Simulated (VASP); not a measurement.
Output of a VASP run:

File OUTCAR:
```
 ion  position               nearest neighbor table
   1  0.000  0.000  0.000-   2 3.23   3 3.23   3 3.23   2 3.23   3 3.23   2 3.23
   2  0.333  0.667  0.268-   1 3.23   1 3.23   1 3.23
   3  0.667  0.333  0.732-   1 3.23   1 3.23   1 3.23
  LATTYP: Found a hexagonal cell.
 ALAT       =     4.5600001375
 C/A-ratio  =     1.5307017082
 Subroutine PRICEL returns:
 Original cell was already a primitive cell.
 Subroutine GETGRP returns: Found 12 space group operations
The static configuration has the point symmetry D_3d.
The dynamic configuration has the point symmetry D_3d.
 Subroutine INISYM returns: Found 12 space group operations
 Subroutine IBZKPT returns following result:
 Found     24 irreducible k-points:

 Following reciprocal coordinates:
            Coordinates               Weight
  0.000000  0.000000  0.000000      1.000000
  0.166667  0.000000  0.000000      6.000000
  0.333333  0.000000  0.000000      6.000000
  0.500000  0.000000  0.000000      3.000000
  0.166667  0.166667  0.000000      6.000000
  0.333333  0.166667  0.000000     12.000000
  0.333333  0.333333  0.000000      2.000000
  0.000000  0.000000  0.250000      2.000000
  0.166667  0.000000  0.250000      6.000000
  0.000000  0.166667  0.250000      6.000000
  0.333333  0.000000  0.250000      6.000000
  0.000000  0.333333  0.250000      6.000000
  0.500000  0.000000  0.250000      6.000000
  0.166667  0.166667  0.250000     12.000000
  0.333333  0.166667  0.250000     12.000000
 -0.166667  0.500000  0.250000     12.000000
  0.333333  0.333333  0.250000      4.000000
  0.000000  0.000000  0.500000      1.000000
  0.166667  0.000000  0.500000      6.000000
  0.333333  0.000000  0.500000      6.000000
  0.500000  0.000000  0.500000      3.000000
  0.166667  0.166667  0.500000      6.000000
  0.333333  0.166667  0.500000     12.000000
  0.333333  0.333333  0.500000      2.000000
   k-points           NKPTS =     24   k-points in BZ     NKDIM =     24   number of bands    NBANDS=     18
   number of dos      NEDOS =    301   number of ions     NIONS =      3
   total plane-waves  NPLWV =  43200
   dimension x,y,z NGX =    30 NGY =   30 NGZ =   48
   dimension x,y,z NGXF=    60 NGYF=   60 NGZF=   96
   ions per type =               1   2
   PREC   = accura    normal or accurate (medium, high low for compatibility)
   ISTART =      0    job   : 0-new  1-cont  2-samecut
   ICHARG =      2    charge: 1-file 2-atom 10-const
   ISPIN  =      1    spin polarized calculation?
   LNONCOLLINEAR =      F non collinear calculations
   LSORBIT =      F    spin-orbit coupling
   INIWAV =      1    electr: 0-lowe 1-rand  2-diag
   ENCUT  =  400.0 eV  29.40 Ry    5.42 a.u.   7.44  7.44 11.38*2*pi/ulx,y,z
   NELM   =    100;   NELMIN=  2; NELMDL= -5     # of ELM steps
   EDIFF  = 0.1E-05   stopping-criterion for ELM
   LREAL  =      F    real-space projection
   NLSPLINE    = F    spline interpolate recip. space projectors
   LMAXMIX     =    4 max onsite mixed and CHGCAR
   VOSKOWN=      0    Vosko Wilk Nusair interpolation
   EDIFFG = 0.1E-04   stopping-criterion for IOM
   NSW    =      0    number of steps for IOM
   NBLOCK =      1;   KBLOCK =      1    inner block; outer block
   IBRION =     -1    ionic relax: 0-MD 1-quasi-New 2-CG
   NFREE  =      0    steps in history (QN), initial steepest desc. (CG)
   ISIF   =      2    stress and relaxation
   ISYM   =      2    0-nonsym 1-usesym 2-fastsym
   TEIN   =    0.0    initial temperature
   TEBEG  =    0.0;   TEEND  =   0.0 temperature during run
   SMASS  =  -3.00    Nose mass-parameter (am)
   PSTRESS=    0.0 pullay stress
   NELECT =      28.0000    total number of electrons
   EFERMI =   0.00;   METHOD = LEGACY
   ISMEAR =     1;   SIGMA  =   0.01  broadening in eV -4-tet -1-fermi 0-gaus
   IALGO  =     38    algorithm
   LDIAG  =      T    sub-space diagonalisation (order eigenvalues)
   IMIX   =      4    mixing-type and parameters
     AMIX     =   0.40;   BMIX     =  1.00
...
```

### OSZICAR
```
       N       E                     dE             d eps       ncg     rms          rms(c)
DAV:   1     0.210054376137E+03    0.21005E+03   -0.10368E+04   872   0.112E+03
DAV:   2     0.949210628475E+01   -0.20056E+03   -0.19580E+03  1014   0.299E+02
DAV:   3    -0.812867635665E+01   -0.17621E+02   -0.17244E+02  1054   0.966E+01
DAV:   4    -0.872938404428E+01   -0.60071E+00   -0.59941E+00  1214   0.228E+01
DAV:   5    -0.873967185871E+01   -0.10288E-01   -0.10291E-01  1016   0.225E+00    0.360E+00
DAV:   6    -0.855995801479E+01    0.17971E+00   -0.46583E-01  1096   0.487E+00    0.243E+00
DAV:   7    -0.855671580245E+01    0.32422E-02   -0.18373E-01  1058   0.226E+00    0.111E+00
DAV:   8    -0.855894418403E+01   -0.22284E-02   -0.24127E-02   904   0.149E+00    0.230E-01
DAV:   9    -0.855903373699E+01   -0.89553E-04   -0.29976E-03   942   0.460E-01    0.101E-01
DAV:  10    -0.855917693104E+01   -0.14319E-03   -0.39806E-04   920   0.163E-01    0.307E-02
DAV:  11    -0.855919557980E+01   -0.18649E-04   -0.47693E-05  1074   0.428E-02    0.133E-02
DAV:  12    -0.855919686755E+01   -0.12877E-05   -0.11604E-05   962   0.214E-02    0.332E-03
DAV:  13    -0.855919694853E+01   -0.80979E-07   -0.73570E-07   614   0.564E-03
   1 F= -.85591969E+01 E0= -.85591983E+01  d E =0.402632E-05
```

OUTCAR:
```
------------------------ aborting loop because EDIFF is reached ----------------------------------------
  FORCE on cell =-STRESS in cart. coord.  units (eV):
  Direction    XX          YY          ZZ          XY          YZ          ZX
  --------------------------------------------------------------------------------------
  Total        1.1405357      1.1405358      1.1593658      0.0000000     -0.0000000      0.0000000
  in kB       14.5379675     14.5379687     14.7779875      0.0000000     -0.0000000      0.0000000
  external PRESSURE =      14.6179746 kB  Pullay stress =       0.0000000 kB
  volume of cell :      125.69
      direct lattice vectors                 reciprocal lattice vectors
     2.280000000 -3.949076000  0.000000000     0.219298246 -0.126611896  0.000000000
     2.280000000  3.949076000  0.000000000     0.219298246  0.126611896  0.000000000
     0.000000000  0.000000000  6.980000000     0.000000000  0.000000000  0.143266476
  FREE ENERGIE OF THE ION-ELECTRON SYSTEM (eV)
  ---------------------------------------------------
  free  energy   TOTEN  =        -8.5591969485 eV

  energy  without entropy=       -8.5592009749  energy(sigma->0) =       -8.55919829
```
(Selected blocks of OUTCAR.)

**POSCAR**
```
PbI2
1
    2.2800000000    -3.9490760000     0.0000000000
    2.2800000000     3.9490760000     0.0000000000
    0.0000000000     0.0000000000     6.9800000000
Pb I
1 2
Direct
  0.0000000000   0.0000000000   0.0000000000
  0.3333330000   0.6666670000   0.2680000000
  0.6666670000   0.3333330000   0.7320000000
```

Problem. Reconstruct the remaining input files.

Solution. One answer among several that fit: the input of the run itself, PBE GGA, plane waves, VASP's PBE PAW potentials (set 64).

INCAR:
```
ALGO = Normal
EDIFF = 1E-6
ENCUT = 400
GGA = PE
ISIF = 2
ISMEAR = 1
LASPH = .TRUE.
LCHARG = .FALSE.
LMAXMIX = 4
LREAL = .FALSE.
LWAVE = .FALSE.
NELM = 100
PREC = Accurate
SIGMA = 0.01
SYSTEM = PbI2
```

**KPOINTS**
```
Regular mesh
0
gamma
  6 6 4
0 0 0
```

POTCAR, in this order: Pb_d I (PBE.64 set). Program: vasp_std.

The compound is PbI2 in the 1T layered structure. The cell was not relaxed at this level. The run is one of a series of settings (ISMEAR = 1, SIGMA = 0.01 against the base run), some of them coarse on purpose.
